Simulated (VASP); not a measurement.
Computed with r2SCAN meta-GGA, VASP's PBE PAW potentials (set 64) (plane waves; VASP 6.6.1).

VASP input:

INCAR:
```
# general
SYSTEM  = K2PtC2
PREC    = Accurate
ENCUT   = 520   # plane-wave cut-off (eV)
LREAL   = F   # projection in real space or not
LASPH   = T
NBANDS  = 66

# electronic loop
EDIFF   = 1E-7
NELM    = 100
ALGO    = Normal
LMAXMIX = 6   # l cut-off of mixed one-centre charges
LMIXTAU = T

# smearing
ISMEAR  = 0
SIGMA   = 0.01   # width (eV)

# functional
METAGGA = R2SCAN

# output
LWAVE   = F
LCHARG  = F
NEDOS   = 1001   # DOS grid

# other
LOPTICS = T
LPEAD   = T
CSHIFT  = 0.1
```

**KPOINTS**
```
Automatic mesh
0
Gamma
9 9 8
0 0 0
```

POSCAR:
```
K2PtC2
1
    5.1329905314     0.0000000000     0.0000000000
   -2.5664952657     4.4453002243    -0.0000000000
   -0.0000000000    -0.0000000000     5.2165414117
K Pt C
2 1 2
Direct
  0.3333330000   0.6666670000   0.7781120046
  0.6666670000   0.3333330000   0.2218879954
  0.0000000000   0.0000000000   0.5000000000
  0.0000000000   0.0000000000   0.8786651285
  0.0000000000   0.0000000000   0.1213348715
```

POTCAR, in this order: K_sv Pt C (PBE.64 set). Program: vasp_std.

Problem. What will the output report for the number of irreducible k-points (NKPTS), largest plane-wave count, number of space-group operations, FFT grid (NGX, NGY, NGZ)?

Solution. 
The number of irreducible k-points (NKPTS) is 81. The largest plane-wave count comes out as 3253 and the number of space-group operations is 12. The FFT grid (NGX, NGY, NGZ) comes out as 40 × 40 × 40.

The structure comes from a computed database's K2PtC2 entry (P-3m1); how it stands against other phases isn't given here. It was relaxed first.
